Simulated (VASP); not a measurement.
# C: binding between layers, by functional

C, P6_3/mmc (no. 194), 4 atoms in the cell.

| Functional | Binding energy, rigid layers (meV/Å²) | Best gap between layers (Å) | Time (s) |
|---|---|---|---|
| vdW-DF2 | 20 | 3.5 | 196 |
| r2SCAN+rVV10 | 23 | 3.3 | 459 |

## Input of the first row

INCAR:
```
SYSTEM = C
PREC     = Accurate       ! precision mode
ENCUT    = 520            ! plane-wave cutoff, eV
EDIFF    = 1E-6           ! SCF threshold, eV
ISMEAR   = 0              ! smearing method
SIGMA    = 0.02           ! smearing width, eV
LREAL    = .False.        ! projectors in reciprocal space
LASPH    = .True.         ! aspherical terms in the spheres
GGA_COMPAT= .False.      
ALGO     = Normal         ! electronic algorithm
NELM     = 150            ! most SCF steps
ISIF     = 2              ! what is computed and relaxed
LWAVE    = .False.        ! write WAVECAR
LCHARG   = .False.        ! write CHGCAR
GGA      = ML             ! functional
LUSE_VDW = .True.       
AGGAC    = 0.0          
ZAB_VDW  = -1.8867      
KPAR     = 4             
```

KPOINTS.step1:
```
k-points
0
Gamma
  8 8 4
```

KPOINTS.step4:
```
k-points
0
Gamma
  8 8 3
```

KPOINTS.step10:
```
k-points
0
Gamma
  8 8 2
```

KPOINTS.step11:
```
k-points
0
Gamma
  8 8 1
```

POSCAR.step1:
```
C
1.0
    2.4610000000      0.0000000000      0.0000000000
   -1.2305000000      2.1312885187      0.0000000000
    0.0000000000      0.0000000000      5.8080000000
C
4
Direct
    0.0000000000      0.0000000000      0.2887396690
    0.0000000000      0.0000000000      0.7887396690
    0.3333333330      0.6666666670      0.2887396690
    0.6666666670      0.3333333330      0.7887396690
```

POSCAR.step2:
```
C
1.0
    2.4610000000      0.0000000000      0.0000000000
   -1.2305000000      2.1312885187      0.0000000000
    0.0000000000      0.0000000000      6.1080000000
C
4
Direct
    0.0000000000      0.0000000000      0.2745579570
    0.0000000000      0.0000000000      0.7745579570
    0.3333333330      0.6666666670      0.2745579570
    0.6666666670      0.3333333330      0.7745579570
```

POSCAR.step3:
```
C
1.0
    2.4610000000      0.0000000000      0.0000000000
   -1.2305000000      2.1312885187      0.0000000000
    0.0000000000      0.0000000000      6.4080000000
C
4
Direct
    0.0000000000      0.0000000000      0.2617041200
    0.0000000000      0.0000000000      0.7617041200
    0.3333333330      0.6666666670      0.2617041200
    0.6666666670      0.3333333330      0.7617041200
```

POSCAR.step4:
```
C
1.0
    2.4610000000      0.0000000000      0.0000000000
   -1.2305000000      2.1312885187      0.0000000000
    0.0000000000      0.0000000000      6.7080000000
C
4
Direct
    0.0000000000      0.0000000000      0.2500000000
    0.0000000000      0.0000000000      0.7500000000
    0.3333333330      0.6666666670      0.2500000000
    0.6666666670      0.3333333330      0.7500000000
```

POSCAR.step5:
```
C
1.0
    2.4610000000      0.0000000000      0.0000000000
   -1.2305000000      2.1312885187      0.0000000000
    0.0000000000      0.0000000000      7.0080000000
C
4
Direct
    0.0000000000      0.0000000000      0.2392979450
    0.0000000000      0.0000000000      0.7392979450
    0.3333333330      0.6666666670      0.2392979450
    0.6666666670      0.3333333330      0.7392979450
```

POSCAR.step6:
```
C
1.0
    2.4610000000      0.0000000000      0.0000000000
   -1.2305000000      2.1312885187      0.0000000000
    0.0000000000      0.0000000000      7.3080000000
C
4
Direct
    0.0000000000      0.0000000000      0.2294745480
    0.0000000000      0.0000000000      0.7294745480
    0.3333333330      0.6666666670      0.2294745480
    0.6666666670      0.3333333330      0.7294745480
```

POSCAR.step7:
```
C
1.0
    2.4610000000      0.0000000000      0.0000000000
   -1.2305000000      2.1312885187      0.0000000000
    0.0000000000      0.0000000000      7.7080000000
C
4
Direct
    0.0000000000      0.0000000000      0.2175661650
    0.0000000000      0.0000000000      0.7175661650
    0.3333333330      0.6666666670      0.2175661650
    0.6666666670      0.3333333330      0.7175661650
```

POSCAR.step8:
```
C
1.0
    2.4610000000      0.0000000000      0.0000000000
   -1.2305000000      2.1312885187      0.0000000000
    0.0000000000      0.0000000000      8.3080000000
C
4
Direct
    0.0000000000      0.0000000000      0.2018536350
    0.0000000000      0.0000000000      0.7018536350
    0.3333333330      0.6666666670      0.2018536350
    0.6666666670      0.3333333330      0.7018536350
```

POSCAR.step9:
```
C
1.0
    2.4610000000      0.0000000000      0.0000000000
   -1.2305000000      2.1312885187      0.0000000000
    0.0000000000      0.0000000000      9.1080000000
C
4
Direct
    0.0000000000      0.0000000000      0.1841238470
    0.0000000000      0.0000000000      0.6841238470
    0.3333333330      0.6666666670      0.1841238470
    0.6666666670      0.3333333330      0.6841238470
```

POSCAR.step10:
```
C
1.0
    2.4610000000      0.0000000000      0.0000000000
   -1.2305000000      2.1312885187      0.0000000000
    0.0000000000      0.0000000000     12.7080000000
C
4
Direct
    0.0000000000      0.0000000000      0.1319641170
    0.0000000000      0.0000000000      0.6319641170
    0.3333333330      0.6666666670      0.1319641170
    0.6666666670      0.3333333330      0.6319641170
```

POSCAR.step11:
```
C
1.0
    2.4610000000      0.0000000000      0.0000000000
   -1.2305000000      2.1312885187      0.0000000000
    0.0000000000      0.0000000000     22.7080000000
C
4
Direct
    0.0000000000      0.0000000000      0.0738506250
    0.0000000000      0.0000000000      0.5738506250
    0.3333333330      0.6666666670      0.0738506250
    0.6666666670      0.3333333330      0.5738506250
```

Commands (each step's output is kept before the next begins):
```
cat potpaw_PBE.64/C/POTCAR > POTCAR
cp KPOINTS.step1 KPOINTS
cp POSCAR.step1 POSCAR
mpirun -np 4 vasp_std > vasp.out
rm WAVECAR CHG
cp POSCAR.step2 POSCAR
mpirun -np 4 vasp_std > vasp.out
rm WAVECAR CHG
cp POSCAR.step3 POSCAR
mpirun -np 4 vasp_std > vasp.out
rm WAVECAR CHG
cp KPOINTS.step4 KPOINTS
cp POSCAR.step4 POSCAR
mpirun -np 4 vasp_std > vasp.out
rm WAVECAR CHG
cp POSCAR.step5 POSCAR
mpirun -np 4 vasp_std > vasp.out
rm WAVECAR CHG
cp POSCAR.step6 POSCAR
mpirun -np 4 vasp_std > vasp.out
rm WAVECAR CHG
cp POSCAR.step7 POSCAR
mpirun -np 4 vasp_std > vasp.out
rm WAVECAR CHG
cp POSCAR.step8 POSCAR
mpirun -np 4 vasp_std > vasp.out
rm WAVECAR CHG
cp POSCAR.step9 POSCAR
mpirun -np 4 vasp_std > vasp.out
rm WAVECAR CHG
cp KPOINTS.step10 KPOINTS
cp POSCAR.step10 POSCAR
mpirun -np 4 vasp_std > vasp.out
rm WAVECAR CHG
cp KPOINTS.step11 KPOINTS
cp POSCAR.step11 POSCAR
mpirun -np 4 vasp_std > vasp.out
```

Changes of the last row against the first:
```
(all steps)
- GGA = ML
- AGGAC = 0.0
- ZAB_VDW = -1.8867
+ METAGGA = R2SCAN
+ BPARAM = 11.95
+ LMIXTAU = True
```

VASP 6.6.1 took 196 s on 4 cores (AMD EPYC 9R45 (Zen 5)), a shared host.
